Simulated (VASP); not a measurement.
# Si (a cell with a defect) in VASP: a series of runs

Si (a cell with a defect) is run at these levels: PBEsol; tasks: single point.

Program: VASP 6.6.1. These are calculated values, not measurements. Logs are shortened: lines on timing, memory, paths and dates and some standing lists are left out, and cuts for length are marked.

### 1 The cell of the first run

The cell holds a defect, 17 atoms: a = 7.679 Å, b = 7.679 Å, c = 7.679 Å, α = 60.00°, β = 60.00°, γ = 60.00°.

### 2 Single point, PBEsol

INCAR reads:

```
SYSTEM = Si
ALGO = Normal
EDIFF = 1E-6
ENCUT = 520
GGA = PS
ISIF = 2
ISMEAR = 0
LASPH = .True.
LCHARG = .False.
LREAL = Auto
LWAVE = .False.
NBANDS = 48
NELM = 100
PREC = Accurate
SIGMA = 0.05
```

KPOINTS reads:

```
k-points
0
Gamma
  2 2 2
  0 0 0
```

POSCAR reads:

```
Si
1.0
    0.0000000000      5.4300000000      5.4300000000
    5.4300000000      0.0000000000      5.4300000000
    5.4300000000      5.4300000000      0.0000000000
Si
17
Direct
   -0.0022918969     -0.0039944751     -0.0041456722
    0.0873743094      0.1376529466      0.1374971455
   -0.0022831492     -0.0039967772      0.5104520258
    0.1334870166      0.1188496317      0.6238448435
   -0.0022763352      0.5106072744     -0.0041533149
    0.1334906077      0.6239968692      0.1186988950
    0.0232350829      0.4923652855      0.4922144567
    0.1334953039      0.6239956722      0.6238387661
    0.4586104972      0.0139092081      0.0137491713
    0.6189231123      0.1176019337      0.1174564457
    0.5053892265     -0.0123805709      0.5035081952
    0.6189324125      0.1175983425      0.6460384899
    0.5053920810      0.5036594843     -0.0125320442
    0.6189373849      0.6461976059      0.1174436464
    0.5053959484      0.5036563536      0.5035025783
    0.6495669429      0.6169201657      0.6167680479
    0.6973136280      0.2676779006      0.2675141805
```

Potentials or basis: VASP PAW PBE potentials, release 64 (Si).

Launch:

```bash
cat potpaw_PBE.64/Si/POTCAR > POTCAR
mpirun -np 1 vasp_std > vasp.out
```

OUTCAR:

```text
SYSTEM = Si
   EDIFF = 1E-6
   ENCUT = 520
   GGA = PS
   ISIF = 2
   ISMEAR = 0
   LASPH = .True.
   LREAL = Auto
   NELM = 100
   PREC = Accurate

 ion  position               nearest neighbor table
   1  0.998  0.996  0.996-   6 2.33   4 2.33   2 2.35  10 2.38  17 2.96
   2  0.087  0.138  0.137-   9 2.33   3 2.35   5 2.35   1 2.35  17 2.45
   3  0.998  0.996  0.510-   8 2.33   4 2.33   2 2.35  12 2.38  17 2.96
   4  0.133  0.119  0.624-  11 2.33   3 2.33   1 2.33   7 2.34
   5  0.998  0.511  0.996-   8 2.33   6 2.33   2 2.35  14 2.38  17 2.96
   6  0.133  0.624  0.119-  13 2.33   5 2.33   1 2.33   7 2.34
   7  0.023  0.492  0.492-  16 2.34   8 2.34   6 2.34   4 2.34
   8  0.133  0.624  0.624-  15 2.33   3 2.33   5 2.33   7 2.34
   9  0.459  0.014  0.014-  12 2.32  10 2.32  14 2.32   2 2.33
  10  0.619  0.118  0.117-   9 2.32   1 2.38  17 2.39  11 2.42  13 2.42
  11  0.505  0.988  0.504-  16 2.33   4 2.33  10 2.42  12 2.42  17 2.59
  12  0.619  0.118  0.646-   9 2.32   3 2.38  17 2.39  11 2.42  15 2.42
  13  0.505  0.504  0.987-  16 2.33   6 2.33  10 2.42  14 2.42  17 2.59
  14  0.619  0.646  0.117-   9 2.32   5 2.38  17 2.39  13 2.42  15 2.42
  15  0.505  0.504  0.504-  16 2.33   8 2.33  12 2.42  14 2.42  17 2.59
  16  0.650  0.617  0.617-  11 2.33  13 2.33  15 2.33   7 2.34
  17  0.697  0.268  0.268-  14 2.39  10 2.39  12 2.39   2 2.45  15 2.59  13 2.59  11 2.59   1 2.96
                             5 2.96   3 2.96

  LATTYP: Found a face centered cubic cell.
 ALAT       =    10.8600000000

  Lattice vectors:

 A1 = (   0.0000000000,   5.4300000000,   5.4300000000)
 A2 = (   5.4300000000,   0.0000000000,   5.4300000000)
 A3 = (   5.4300000000,   5.4300000000,   0.0000000000)

Analysis of symmetry for initial positions (statically):
=====================================================================
 Subroutine PRICEL returns:
 Original cell was already a primitive cell.

 Routine SETGRP: Setting up the symmetry group for a
 face centered cubic supercell.

 Subroutine GETGRP returns: Found  1 space group operations
 (whereof  1 operations were pure point group operations)
 out of a pool of 48 trial point group operations.

The static configuration has the point symmetry C_1 .

Analysis of symmetry for dynamics (positions and initial velocities):
=====================================================================
 Subroutine PRICEL returns:
 Original cell was already a primitive cell.

[... 124 lines left out ...]
   IBRION =     -1    ionic relax: 0-MD 1-quasi-New 2-CG
   NFREE  =      0    steps in history (QN), initial steepest desc. (CG)
   ISIF   =      2    stress and relaxation
   ISYM   =      2    0-nonsym 1-usesym 2-fastsym
   POTIM  = 0.5000    time-step for ionic-motion
   TEBEG  =    0.0;   TEEND  =   0.0 temperature during run
   PSTRESS=    0.0 pullay stress
   NELECT =      68.0000    total number of electrons
   NUPDOWN=      -1.0000    fix difference up-down
   EMIN   =  10.00;   EMAX   =-10.00  energy-range for DOS
   EFERMI =   0.00;   METHOD = LEGACY
   ISMEAR =     0;   SIGMA  =   0.05  broadening in eV -4-tet -1-fermi 0-gaus
   EFERMI_NEDOS =   21; number of points for ismear=-14 and -15
   IALGO  =     38    algorithm
   IMIX   =      4    mixing-type and parameters
     AMIX     =   0.40;   BMIX     =  1.00
     AMIX_MAG =   1.60;   BMIX_MAG =  1.00
  volume/ion in A,a.u.               =      18.84       127.11
  Fermi-wavevector in a.u.,A,eV,Ry     =   0.976715  1.845724 12.979587  0.953973
  Thomas-Fermi vector in A             =   2.107356
   LORBIT       =      0    0 simple, 1 ext, 2 COOP (PROOUT), +10 PAW based schemes
   GGA     = PS    functional components
   LHFCALC =     F    Hartree Fock is set to
   AEXX    =    0.0000 exact exchange contribution
   IVDW    =     0    specifies the selected vdW correction
   LEPSILON=     F    determine dielectric tensor
   LRPA    =     F    only Hartree local field effects (RPA)
 non-spin polarized calculation
 Gauss-broadening in eV      SIGMA  =   0.05
  energy-cutoff  :      520.00
  volume of cell :      320.21
 maximum number of plane-waves:      8646
 NGX is ok and might be reduce to    60
   NGX = 29   NGY = 29   NGZ = 29

 number of electron      68.0000000 magnetization

 Free energy of the ion-electron system (eV)
  ---------------------------------------------------
  ext. energy  EPLUGINS =         0.00000000
  ---------------------------------------------------
  free energy    TOTEN  =       -93.81470537 eV

  energy without entropy =      -93.80428036  energy(sigma->0) =      -93.80949286

 E-fermi :   6.7670     XC(G=0):  -9.8127

 val. band max:        6.6407953115   @ k =   0.0000   0.0000   0.0000
 cond. band min:       6.7837287352   @ k =   0.5000   0.5000   0.0000
 fundamental gap:      0.1429334237
 Fermi energy:         6.7670466580

 k-point     1 :       0.0000    0.0000    0.0000
  band No.  band energies     occupation
      1      -6.3645      2.00000
      2      -3.8729      2.00000
      3      -3.6830      2.00000
      4      -3.6830      2.00000
      5      -3.5782      2.00000
      6      -2.8155      2.00000
[... 381 lines left out ...]
     45      10.0363      0.00000
     46      10.2307      0.00000
 [bands above 46 left out]

------------------------ aborting loop because EDIFF is reached ----------------------------------------

  FORCE on cell =-STRESS in cart. coord.  units (eV):
  Direction    XX          YY          ZZ          XY          YZ          ZX
  --------------------------------------------------------------------------------------
  -------------------------------------------------------------------------------------
  Total        6.3081192      6.3089291      6.3071491      0.4891582     -0.4900802      0.4895977
  in kB       31.5631973     31.5672495     31.5583430      2.4475437     -2.4521570      2.4497427
  external PRESSURE =      31.5629300 kB  Pullay stress =       0.0000000 kB

 VOLUME and BASIS-vectors are now :
 -----------------------------------------------------------------------------
  energy-cutoff  :      520.00
  volume of cell :      320.21
      direct lattice vectors                 reciprocal lattice vectors
     0.000000000  5.430000000  5.430000000    -0.092081031  0.092081031  0.092081031
     5.430000000  0.000000000  5.430000000     0.092081031 -0.092081031  0.092081031
     5.430000000  5.430000000  0.000000000     0.092081031  0.092081031 -0.092081031

 POSITION                                       TOTAL-FORCE (eV/Angst)
 -----------------------------------------------------------------------------------
     10.81580     10.82504     10.82587         0.036456      0.003885      0.003565
      1.49407      1.22105      1.22190        -0.096185      0.096021      0.095551
      8.18005      8.18936     10.82590        -0.003917     -0.036585      0.003653
      4.03283      4.11231      1.37019         0.019841     -0.019798     -0.027257
      8.18005     10.82509      8.19024        -0.003547      0.003796     -0.036526
      4.03284      1.36939      4.11316         0.020044     -0.027596     -0.019780
[... 9 lines left out ...]
      6.69893      6.87620      6.87702         0.044148     -0.044124     -0.044494
      2.90609      5.23902      5.23990        -0.150568      0.150446      0.150161
 -----------------------------------------------------------------------------------
    total drift:                               -0.010076      0.011102      0.008088

  FREE ENERGIE OF THE ION-ELECTRON SYSTEM (eV)
  ---------------------------------------------------
  free  energy   TOTEN  =       -93.8147053667 eV

  energy  without entropy=      -93.8042803589  energy(sigma->0) =      -93.80949286
```

It took 2 min on 1 thread of Intel Xeon 6975P-C (Granite Rapids), shared host; peak memory 0.45 GiB.

What came out:

- Free energy: -93.8147 eV
- Pressure: 3.2 GPa
- Largest force: 0.260 eV/Å
- Band gap on the k mesh: zero (band 34 reaches 6.78 eV, above the bottom of band 35 at 6.64 eV)

Forces in eV/Å, atoms in the order of the input:
```
Si   0.036  0.004  0.004
Si  -0.096  0.096  0.096
Si  -0.004 -0.037  0.004
Si   0.020 -0.020 -0.027
Si  -0.004  0.004 -0.037
Si   0.020 -0.028 -0.020
Si   0.040 -0.040 -0.041
Si   0.028 -0.020 -0.020
Si  -0.062  0.062  0.063
Si   0.089  0.015  0.015
Si   0.022 -0.022 -0.025
Si  -0.015 -0.089  0.015
Si   0.022 -0.025 -0.022
Si  -0.015  0.015 -0.089
Si   0.025 -0.022 -0.022
Si   0.044 -0.044 -0.044
Si  -0.151  0.150  0.150
```

Stress tensor (GPa, compression positive):
```
 3.16  0.24  0.24
 0.24  3.16 -0.25
 0.24 -0.25  3.16
```

Levels at points of the mesh, in eV from the Fermi level:
| k point | band 30 | band 31 | band 32 | band 33 | band 34 | band 35 | band 36 | band 37 | band 38 | band 39 |
| --- | --- | --- | --- | --- | --- | --- | --- | --- | --- | --- |
| (0.00, 0.00, 0.00) | -1.58 | -0.81 | -0.72 | -0.72 | -0.42 | -0.13 | -0.13 | 0.07 | 0.07 | 0.50 |
| (0.50, 0.00, 0.00) | -1.48 | -1.48 | -1.31 | -1.31 | -0.34 | 0.41 | 0.41 | 1.04 | 1.04 | 1.22 |
| (0.00, 0.50, 0.00) | -1.49 | -1.38 | -1.36 | -1.15 | -0.21 | 0.28 | 0.75 | 0.80 | 0.89 | 1.31 |
| (0.00, 0.00, 0.50) | -1.49 | -1.38 | -1.36 | -1.15 | -0.21 | 0.28 | 0.75 | 0.80 | 0.89 | 1.31 |
| (0.50, 0.50, 0.50) | -1.49 | -1.38 | -1.36 | -1.15 | -0.21 | 0.28 | 0.75 | 0.80 | 0.89 | 1.31 |
| (0.50, 0.50, 0.00) | -1.96 | -1.92 | -1.77 | -0.89 | 0.02 | 0.57 | 1.10 | 1.22 | 1.25 | 1.90 |
| (0.00, 0.50, 0.50) | -1.96 | -1.92 | -1.77 | -0.89 | 0.02 | 0.57 | 1.10 | 1.22 | 1.25 | 1.90 |
| (0.50, 0.00, 0.50) | -1.96 | -1.92 | -1.77 | -0.89 | 0.02 | 0.57 | 1.10 | 1.22 | 1.25 | 1.90 |

Caveat: the k points lie up to 0.50 Å⁻¹ apart; the PAW data sets were made with another functional, which shifts forces and pressure a little.

(Part 1 of 2 ends here.)
